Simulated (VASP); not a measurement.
A convergence study with VASP on Mg (space group no. 194 when undisturbed): a few settings are varied, all else stays as given below, so the limit is that of these other settings. One atom is moved off its site, so that forces are finite.

```yaml
crystal:
  lattice:
    - [1.60018, -2.77160, 0.00000]
    - [1.60018, 2.77160, 0.00000]
    - [0.00000, 0.00000, 5.19437]
  atoms:
    - { symbol: Mg, position: [0.33333, 0.66667, 0.25963] }
    - { symbol: Mg, position: [0.66667, 0.33333, 0.75000] }
```

Level of theory: LDA (Ceperley-Alder, Perdew-Zunger), VASP's LDA PAW potentials (set 64) (plane waves; VASP 6.6.1). The last row used: 300 eV cut-off, 12×12×7 Γ-centred mesh, Fermi-Dirac smearing of 0.10 eV, potentials Mg.

```tsv
setting	E (eV/atom)	pressure (GPa)	largest force (eV/Å)	irreducible k-points
EDIFF = 1E-01	-1.7995	-3.26	0.107	112
EDIFF = 1E-02	-1.7949	-2.58	0.123	112
EDIFF = 1E-03	-1.7949	-2.53	0.117	112
EDIFF = 1E-04	-1.7949	-2.53	0.117	112
EDIFF = 1E-05	-1.7949	-2.52	0.117	112
EDIFF = 1E-06	-1.7949	-2.51	0.117	112
EDIFF = 1E-07	-1.7949	-2.51	0.117	112
EDIFF = 1E-08	-1.7949	-2.51	0.117	112
EDIFF = 1E-10	-1.7949	-2.51	0.117	112
```

At the two loosest thresholds the self-consistency loop stops before pressure and force have settled. At 1E-02 the energy already has, to the digits shown.

Left out are rungs that failed or repeat a setting and relaxations that didn't move; long series are thinned to 24 rows.

The structure is a typed Mg crystal (space group no. 194). The cell was not relaxed at this level, it is distorted from the ideal structure.
